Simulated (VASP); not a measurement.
OSZICAR of a VASP run on Ta (bcc):

### OSZICAR
```
       N       E                     dE             d eps       ncg     rms          rms(c)
DAV:   1     0.368970017237E+02    0.36897E+02   -0.57696E+03  1872   0.965E+02
DAV:   2    -0.127262486158E+02   -0.49623E+02   -0.48838E+02  2423   0.220E+02
DAV:   3    -0.132987456061E+02   -0.57250E+00   -0.55004E+00  2100   0.237E+01
DAV:   4    -0.133022176412E+02   -0.34720E-02   -0.34713E-02  2205   0.157E+00
DAV:   5    -0.133022494046E+02   -0.31763E-04   -0.31763E-04  2163   0.106E-01    0.145E+01
DAV:   6    -0.129469880726E+02    0.35526E+00   -0.37384E-01  1942   0.722E+00    0.700E+00
DAV:   7    -0.128335853243E+02    0.11340E+00   -0.30483E-01  1965   0.617E+00    0.337E-01
DAV:   8    -0.128314359406E+02    0.21494E-02   -0.32621E-03  2022   0.791E-01    0.132E-01
DAV:   9    -0.128313633319E+02    0.72609E-04   -0.63568E-05  2211   0.742E-02    0.297E-02
DAV:  10    -0.128313633888E+02   -0.56937E-07   -0.33800E-06  2090   0.245E-02
   1 F= -.12831363E+02 E0= -.12831409E+02  d E =-.128314E+02
```

Q: Which electronic solver shows in the log?

A: It is blocked Davidson (ALGO = Normal, or the opening steps of other solvers). The INCAR had ALGO = Normal.

Q: Can the final energy be trusted as converged?

A: Self-consistency was reached. It stopped with EDIFF = 1E-6, NELM = 100, NSW = 60 and EDIFFG = -0.01 after 1 ionic step (LDA (Ceperley-Alder, Perdew-Zunger), plane waves, VASP's LDA PAW potentials (set 64)).

The compound is Ta in the bcc structure. It was relaxed first. The start is the result of an earlier pass.
